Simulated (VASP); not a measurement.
# Zn2As: a set of VASP runs

How do the results for Zn2As move with the method? The steps: relaxation of the start cell, reference run, relaxing cell and atoms (PW91 + SOC, through ASE), total energy, forces and stress (PBEsol, cell strained), changed input and relaxing the atoms (LDA, atoms displaced, through ASE). The cell is generated by rule, not measured, and may not be a known phase.

Calculated with VASP 6.6.1; PBE; plane waves and PAW (Zn, As), in the first sound run; inputs show where later runs differ.

## (1) Set-up

Before any relaxation, the start is as follows. It takes space group R-3m (No. 166, trigonal). The conventional cell has a = 4.702 Å, b = 4.702 Å, c = 8.691 Å, α = 90.00°, β = 90.00°, γ = 120.00°. Nearest to Zn lie 4 Zn at 2.41 to 2.76 Å and 4 As at 2.73 to 3.14 Å. Nearest to As lie 8 Zn at 2.73 to 3.14 Å. Farther neighbours are not listed.

## (2) Relaxation of the start cell

The start need not lie at this functional's minimum. ISIF = 3 frees volume, shape and positions, and EDIFFG sets the threshold on forces and stress at which the search stops. PBE, the usual starting point, adds the gradient of the density.

File INCAR:

```
SYSTEM = Zn2As
PREC = Accurate
ENCUT = 400
EDIFF = 1E-06
NELM = 100
ISMEAR = -1
SIGMA = 0.05
LREAL = .FALSE.
ALGO = Normal
GGA = PE
LORBIT = 11
LWAVE = .FALSE.
LCHARG = .FALSE.
IBRION = 2
NSW = 60
ISIF = 3
EDIFFG = -0.01
```

File POSCAR:

```
Zn2As
1.0
    2.3509165600      1.3573023100      2.8968634200
   -2.3509165600      1.3573023100      2.8968634200
    0.0000000000     -2.7146046100      2.8968634200
Zn As
2 1
Direct
    0.8612314400      0.8612314400      0.8612314400
    0.1387685600      0.1387685600      0.1387685600
    0.5000000000      0.5000000000      0.5000000000
```

File KPOINTS:

```
Automatic mesh
0
Gamma
6 6 6
0 0 0
```

Potentials, in the order of the species: Zn and As (PBE family, release 64).

On the command line:

```bash
mpirun -np 1 vasp_std
```

What it wrote:

```text
[banner, memory and clock lines left out]
running    1 mpi-ranks, on    1 nodes
 distrk:  each k-point on    1 cores,    1 groups
 distr:  one band on    1 cores,    1 groups

 POSCAR found type information on POSCAR ZnAs
 POSCAR found :  2 types and       3 ions
 LDA part: xc-table for (Slater+PW92), standard interpolation
 POSCAR, INCAR and KPOINTS ok, starting setup
 FFT: planning ... GRIDC
 FFT: planning ... GRID_SOFT
 FFT: planning ... GRID
 WAVECAR not read
 entering main loop
       N       E                     dE             d eps       ncg     rms          rms(c)
DAV:   1     0.120288611002E+03    0.12029E+03   -0.12181E+04  1152   0.174E+03
DAV:   2    -0.419935740435E+00   -0.12071E+03   -0.11845E+03  1170   0.302E+02
DAV:   3    -0.660281724585E+01   -0.61829E+01   -0.60581E+01  1282   0.752E+01
DAV:   4    -0.669439277873E+01   -0.91576E-01   -0.91370E-01  1258   0.784E+00
DAV:   5    -0.669500826758E+01   -0.61549E-03   -0.61527E-03  1258   0.579E-01    0.428E+00
DAV:   6    -0.627256008899E+01    0.42245E+00   -0.21263E+00  1494   0.302E+01    0.360E+00
DAV:   7    -0.626138968389E+01    0.11170E-01   -0.22904E-01  1220   0.688E+00    0.170E+00
DAV:   8    -0.625508968118E+01    0.63000E-02   -0.10056E-02  1192   0.951E-01    0.427E-01
DAV:   9    -0.625456274602E+01    0.52694E-03   -0.91896E-04  1488   0.358E-01    0.564E-02
DAV:  10    -0.625457784015E+01   -0.15094E-04   -0.16782E-04  1214   0.136E-01    0.137E-02
DAV:  11    -0.625457945092E+01   -0.16108E-05   -0.28912E-05  1210   0.921E-02    0.568E-03
DAV:  12    -0.625457865822E+01    0.79270E-06   -0.23096E-06   686   0.288E-02
   1 F= -.62545787E+01 E0= -.62494267E+01  d E =-.625458E+01
 curvature:   0.00 expect dE= 0.000E+00 dE for cont linesearch  0.000E+00
 trial: gam= 0.00000 g(F)=  0.117E+00 g(S)=  0.356E-03 ort = 0.000E+00 (trialstep = 0.100E+01)
 search vector abs. value=  0.117E+00
 bond charge predicted
       N       E                     dE             d eps       ncg     rms          rms(c)
DAV:   1    -0.634238919447E+01   -0.87810E-01   -0.28990E+01  1170   0.435E+01    0.296E-01
DAV:   2    -0.635182000762E+01   -0.94308E-02   -0.10447E-01  1196   0.368E+00    0.209E-01
DAV:   3    -0.635130476031E+01    0.51525E-03   -0.13791E-03  1340   0.607E-01    0.646E-02
DAV:   4    -0.635124648308E+01    0.58277E-04   -0.35850E-04  1264   0.280E-01    0.222E-02
DAV:   5    -0.635124610275E+01    0.38033E-06   -0.31072E-05  1210   0.576E-02    0.801E-03
DAV:   6    -0.635124547760E+01    0.62515E-06   -0.32934E-06  1000   0.170E-02
   2 F= -.63512455E+01 E0= -.63464395E+01  d E =-.966668E-01
[... from here on, the cycles between the ionic steps are left out ...]
   3 F= -.64820019E+01 E0= -.64777391E+01  d E =-.227423E+00
   4 F= -.66849288E+01 E0= -.66818649E+01  d E =-.430350E+00
   5 F= -.65794261E+01 E0= -.65763687E+01  d E =-.324847E+00
   6 F= -.67808996E+01 E0= -.67793093E+01  d E =-.526321E+00
   7 F= -.67677527E+01 E0= -.67653218E+01  d E =-.513174E+00
   8 F= -.68149460E+01 E0= -.68134792E+01  d E =-.560367E+00
   9 F= -.68168100E+01 E0= -.68152591E+01  d E =-.562231E+00
  10 F= -.67656709E+01 E0= -.67643311E+01  d E =0.511391E-01
  11 F= -.68270969E+01 E0= -.68256602E+01  d E =-.102870E-01
  12 F= -.68271081E+01 E0= -.68256669E+01  d E =-.102981E-01
  13 F= -.68271105E+01 E0= -.68256711E+01  d E =-.103005E-01
  14 F= -.68270854E+01 E0= -.68255607E+01  d E =0.250741E-04
 trial-energy change:    0.000025  1 .order    0.000069   -0.000363    0.000502
 step:   1.3371(harm=  1.1306)  dis= 0.00100  next Energy=    -6.827206 (dE=-0.956E-04)
 bond charge predicted
       N       E                     dE             d eps       ncg     rms          rms(c)
DAV:   1    -0.682815112016E+01   -0.10659E-02   -0.31343E-02  1232   0.193E+00    0.212E-01
DAV:   2    -0.682746776944E+01    0.68335E-03   -0.28003E-03  1264   0.107E+00    0.106E-01
DAV:   3    -0.682724150364E+01    0.22627E-03   -0.19406E-04  1304   0.212E-01    0.446E-02
DAV:   4    -0.682720187013E+01    0.39634E-04   -0.90666E-05  1302   0.117E-01    0.759E-03
DAV:   5    -0.682720285687E+01   -0.98675E-06   -0.26473E-05  1314   0.775E-02    0.451E-03
DAV:   6    -0.682720269542E+01    0.16145E-06   -0.46365E-06  1044   0.409E-02
  15 F= -.68272027E+01 E0= -.68257240E+01  d E =-.921951E-04
 curvature:  -0.55 expect dE=-0.656E-05 dE for cont linesearch -0.121E-05
 trial: gam= 0.00000 g(F)=  0.369E-06 g(S)=  0.116E-04 ort =-0.172E-04 (trialstep = 0.242E+01)
 search vector abs. value=  0.120E-04
 reached required accuracy - stopping structural energy minimisation
```

Wall time 5.1 min (1 MPI rank of AMD EPYC 7R43, shared host); peak memory 0.13 GiB.

The logs omit lines about the potential files and the build; timing stands in the text.

Parts of OUTCAR (step 2):

```text
ion  position               nearest neighbor table
   1  0.861  0.861  0.861-   2 2.41   3 2.73   3 2.73   3 2.73   2 2.76   2 2.76   2 2.76
   2  0.139  0.139  0.139-   1 2.41   3 2.73   3 2.73   3 2.73   1 2.76   1 2.76   1 2.76
   3  0.500  0.500  0.500-   2 2.73   1 2.73   2 2.73   2 2.73   1 2.73   1 2.73

  LATTYP: Found a trigonal (rhomboedric) cell.
 ALAT       =     3.9699994845
 COS(alpha) =     0.2986682096

 Subroutine GETGRP returns: Found 12 space group operations
 (whereof 12 operations were pure point group operations)

The static configuration has the point symmetry D_3d.

 Found     32 irreducible k-points:

   k-points           NKPTS =     32   k-points in BZ     NKDIM =     32   number of bands    NBANDS=     18

   dimension x,y,z NGX =    28 NGY =   28 NGZ =   28
   dimension x,y,z NGXF=    56 NGYF=   56 NGZF=   56

   ENCUT  =  400.0 eV  29.40 Ry    5.42 a.u.   6.47  6.47  6.47*2*pi/ulx,y,z

   NELECT =      29.0000    total number of electrons

 k-points in reciprocal lattice and weights: Automatic mesh
   0.00000000  0.00000000  0.00000000       0.005
   0.16666667 -0.00000000  0.00000000       0.028
   0.33333333  0.00000000  0.00000000       0.028
   0.50000000 -0.00000000  0.00000000       0.014
   0.16666667  0.16666667  0.00000000       0.028
   0.33333333  0.16666667  0.00000000       0.056
   0.50000000  0.16666667 -0.00000000       0.056
  -0.33333333  0.16666667 -0.00000000       0.056
  -0.16666667  0.16666667  0.00000000       0.028
[...]
-0.33333333  0.50000000  0.33333333       0.028
   0.50000000  0.50000000  0.50000000       0.005

 average (electrostatic) potential at core
       1 -36.4348       2 -36.4348       3 -51.5076

 E-fermi :   3.3421

 k-point     1 :       0.0000    0.0000    0.0000
  band No.  band energies     occupation
    ...
     11      -3.7074      2.00000
     12       1.2379      2.00000
     13       2.5064      2.00000
     14       2.5064      2.00000
     15       2.5395      2.00000
     16       4.6692      0.00000
     17       4.6692      0.00000
     18       7.5351      0.00000

 k-point     2 :       0.1667   -0.0000    0.0000
  band No.  band energies     occupation
    ...
     11      -3.6827      2.00000
     12      -0.3263      2.00000
     13       2.1381      2.00000
     14       2.1503      2.00000
     15       3.0654      1.99212
     16       5.4094      0.00000
     17       5.6848      0.00000
     18       7.8861      0.00000

 k-point     3 :       0.3333    0.0000    0.0000
  band No.  band energies     occupation
    ...
     11      -3.6873      2.00000
     12      -2.3636      2.00000
     13       1.6989      2.00000
     14       2.1127      2.00000
     15       3.1379      1.96684
     16       6.3469      0.00000
     17       6.8108      0.00000
     18       7.9343      0.00000

  Total       -0.0122084     -0.0122084     -0.0206465      0.0000000     -0.0000000      0.0000000
  in kB       -0.3463812     -0.3463812     -0.5857890      0.0000000     -0.0000000      0.0000000
  external PRESSURE =      -0.4261838 kB  Pullay stress =       0.0000000 kB

  energy-cutoff  :      400.00
  volume of cell :       56.47
      direct lattice vectors                 reciprocal lattice vectors
     2.340970925  1.351560195  2.974634244     0.213586591  0.123314276  0.112058595
    -2.340970925  1.351560195  2.974634244    -0.213586591  0.123314276  0.112058595
     0.000000000 -2.703120380  2.974634244     0.000000000 -0.246628552  0.112058595

 POSITION                                       TOTAL-FORCE (eV/Angst)
 -----------------------------------------------------------------------------------
      0.00000      0.00000      7.03494         0.000000      0.000000      0.001956
      0.00000      0.00000      1.88896        -0.000000     -0.000000     -0.001956
      0.00000      0.00000      4.46195         0.000000      0.000000     -0.000000
 -----------------------------------------------------------------------------------
    total drift:                                0.000000     -0.000000     -0.000000

  FREE ENERGIE OF THE ION-ELECTRON SYSTEM (eV)
  ---------------------------------------------------
  free  energy   TOTEN  =        -6.8272026954 eV

  energy  without entropy=       -6.8242453666  energy(sigma->0) =       -6.82572403

 reached required accuracy - stopping structural energy minimisation

 total charge
# of ion       s       p       d       tot
------------------------------------------
    1        0.611   0.341   9.745  10.697
    2        0.611   0.341   9.745  10.697
    3        1.256   1.448   0.039   2.743
--------------------------------------------------
tot          2.479   2.129  19.529  24.137

[... 3 further parts left out ...]
```

CONTCAR:

```
Zn2As
   1.00000000000000
     2.3409709254308204    1.3515601953093290    2.9746342442006291
    -2.3409709254308204    1.3515601953093290    2.9746342442006291
     0.0000000000000001   -2.7031203803894082    2.9746342440748306
  Zn              As
     2     1
Direct
     0.7883253210483003    0.7883253210483003    0.7883253210485108
     0.2116746789516996    0.2116746789516996    0.2116746789514892
     0.5000000000000000    0.5000000000000000    0.5000000000000000
```

This run has no spin polarisation. Its electron count is odd, so without a moment it is a metal by construction. The k-mesh is coarse for a metal. The run keeps the 12 symmetry operations of its start, so it cannot find a distortion of lower symmetry.

Step by step:

```csv
step,energy less that of the first step (eV),largest force (eV/Å),pressure (GPa),volume (Å³)
1,0.0000,1.0998,-0.06,55.46
2,-0.0967,0.7686,-0.60,55.41
3,-0.2274,0.5188,-0.84,55.29
4,-0.4304,0.4847,0.05,55.05
5,-0.3248,1.2742,6.07,54.57
6,-0.5263,0.3353,0.84,54.93
7,-0.5132,0.4959,3.50,54.69
8,-0.5604,0.0993,1.72,54.84
9,-0.5622,0.0023,2.03,54.81
10,-0.5111,0.0456,-3.82,60.76
11,-0.5725,0.0190,-0.04,56.47
12,-0.5725,0.0180,0.08,56.38
13,-0.5725,0.0186,0.02,56.41
14,-0.5725,0.0146,-0.15,56.53
15,-0.5726,0.0020,-0.04,56.47
```

```csv
"conventional cell, symmetrised",before,after,change
a (Å),4.702,4.682,-0.4 %
b (Å),4.702,4.682,-0.4 %
c (Å),8.691,8.924,+2.7 %
volume (Å³/atom),18.49,18.82,+1.8 %
```

The atoms that moved most (Å, as changes of fractional coordinates times the final cell):

```csv
atom,dx,dy,dz,length
Zn2,0.000,0.000,0.651,0.651
Zn1,0.000,0.000,-0.651,0.651
```

The relaxed structure:

```xyz
3
Lattice="2.3410 1.3516 2.9746 -2.3410 1.3516 2.9746 0.0000 -2.7031 2.9746" Properties=species:S:1:pos:R:3 pbc="T T T"
Zn    0.0000    0.0000    7.0349
Zn    0.0000    0.0000    1.8890
As    0.0000    0.0000    4.4620
```

Numbers from this step:

* electrons: 29
* bands: 18
* irreducible k-points: 32
* symmetry operations: 12
* free energy (TOTEN): -6.827 eV
* energy at zero smearing: -6.826 eV
* Fermi energy: 3.342 eV
* pressure: -0.04262 GPa
* metallic: yes
* SCF cycles over all ionic steps: 122

It ends with a largest force of 0.002 eV/Å and a pressure of -0.04 GPa.

## (3) Reference run

A single point gives energy, forces and stress at these settings.

INCAR, as its differences from that of step 2:

```diff
@@ -13,5 +13,2 @@
 LCHARG = .FALSE.
-IBRION = 2
-NSW = 60
-ISIF = 3
-EDIFFG = -0.01
+ISIF = 2
```

File POSCAR:

```
Zn2As
1.0
    2.3409709254      1.3515601953      2.9746342442
   -2.3409709254      1.3515601953      2.9746342442
    0.0000000000     -2.7031203804      2.9746342441
Zn As
2 1
Direct
    0.7883253210      0.7883253210      0.7883253210
    0.2116746790      0.2116746790      0.2116746790
    0.5000000000      0.5000000000      0.5000000000
```

KPOINTS is that of step 2.

On the command line:

```bash
mpirun -np 1 vasp_std
```

What it wrote:

```text
[... set-up lines as in an earlier step ...]
 entering main loop
       N       E                     dE             d eps       ncg     rms          rms(c)
DAV:   1     0.124386369166E+03    0.12439E+03   -0.12340E+04  1160   0.173E+03
DAV:   2    -0.581720451471E+00   -0.12497E+03   -0.12280E+03  1162   0.303E+02
DAV:   3    -0.713823770519E+01   -0.65565E+01   -0.64248E+01  1296   0.775E+01
DAV:   4    -0.723638582766E+01   -0.98148E-01   -0.97316E-01  1258   0.821E+00
DAV:   5    -0.723715007692E+01   -0.76425E-03   -0.76387E-03  1284   0.617E-01    0.435E+00
DAV:   6    -0.684735374780E+01    0.38980E+00   -0.14827E+00  1494   0.278E+01    0.343E+00
DAV:   7    -0.683362123000E+01    0.13733E-01   -0.29623E-01  1222   0.542E+00    0.148E+00
DAV:   8    -0.683028685946E+01    0.33344E-02   -0.56521E-03  1238   0.729E-01    0.503E-01
DAV:   9    -0.682962597189E+01    0.66089E-03   -0.10280E-03  1412   0.345E-01    0.688E-02
DAV:  10    -0.682963736632E+01   -0.11394E-04   -0.18375E-04  1218   0.128E-01    0.209E-02
DAV:  11    -0.682964029448E+01   -0.29282E-05   -0.12612E-05  1222   0.394E-02    0.382E-03
DAV:  12    -0.682963993196E+01    0.36252E-06   -0.24625E-06   910   0.140E-02
   1 F= -.68296399E+01 E0= -.68281615E+01  d E =-.295682E-02
```

Wall time 29 s (1 MPI rank); peak memory 0.12 GiB.

Parts of OUTCAR (step 3):

```text
  LATTYP: Found a trigonal (rhomboedric) cell.
 ALAT       =     4.0193667066
 COS(alpha) =     0.3215672980

The static configuration has the point symmetry D_3d.

 Found     32 irreducible k-points:

   ENCUT  =  400.0 eV  29.40 Ry    5.42 a.u.   6.55  6.55  6.55*2*pi/ulx,y,z

   NELECT =      29.0000    total number of electrons

 E-fermi :   3.3421

 k-point     1 :       0.0000    0.0000    0.0000
  band No.  band energies     occupation
    ...
     11      -3.7087      2.00000
     12       1.2379      2.00000
     13       2.5063      2.00000
     14       2.5063      2.00000
     15       2.5394      2.00000
     16       4.6692      0.00000
     17       4.6692      0.00000
     18       7.5352      0.00000

 k-point     2 :       0.1667    0.0000    0.0000
  band No.  band energies     occupation
    ...
     11      -3.6840      2.00000
     12      -0.3265      2.00000
     13       2.1380      2.00000
     14       2.1502      2.00000
     15       3.0654      1.99213
     16       5.4094      0.00000
     17       5.6848      0.00000
     18       7.8862      0.00000

  Total       -0.0086599     -0.0086599     -0.0073983      0.0000000     -0.0000000      0.0000000
  in kB       -0.2457009     -0.2457009     -0.2099053      0.0000000     -0.0000000      0.0000000
  external PRESSURE =      -0.2337690 kB  Pullay stress =       0.0000000 kB

 POSITION                                       TOTAL-FORCE (eV/Angst)
 -----------------------------------------------------------------------------------
      0.00000      0.00000      7.03494        -0.000000      0.000000      0.001991
      0.00000      0.00000      1.88896        -0.000000     -0.000000     -0.001991
      0.00000      0.00000      4.46195         0.000000     -0.000000     -0.000000
 -----------------------------------------------------------------------------------
    total drift:                               -0.000000     -0.000000      0.000000

  FREE ENERGIE OF THE ION-ELECTRON SYSTEM (eV)
  ---------------------------------------------------
  free  energy   TOTEN  =        -6.8296399320 eV

  energy  without entropy=       -6.8266831088  energy(sigma->0) =       -6.82816152

 total charge
# of ion       s       p       d       tot
------------------------------------------
    1        0.611   0.341   9.745  10.697
    2        0.611   0.341   9.745  10.697
    3        1.256   1.448   0.039   2.743
--------------------------------------------------
tot          2.478   2.129  19.530  24.137

[... 4 parts as in an earlier step ...]

[... 7 further parts left out ...]
```

Numbers from this step:

| Quantity | Value |
| --- | --- |
| SCF cycles | 12 |
| free energy (TOTEN) | -6.830 eV |
| energy at zero smearing | -6.828 eV |
| pressure | -0.02338 GPa |

The pressure is -0.02 GPa and the largest force 0.002 eV/Å.

(Part 1 of 3 ends here.)

[Lines on the potential files, build, host, timing and source positions are cut from VASP's logs without a mark.]

[Logs are printed without paths, hosts, clocks, repeated set-up lines and the standing remarks that a program may print on its own settings, such as how far it seeks lower states.]

[Hosts, paths, dates, database ids (printed as entryN), source tags and the programs' standing remarks are cut or masked in the printed files.]

[A measured line is paired with the nearest computed mode of its activity, which favours agreement.]

[In band tables of VASP the shares of atoms and orbitals are scaled to a sum of 1 inside the atoms' spheres.]
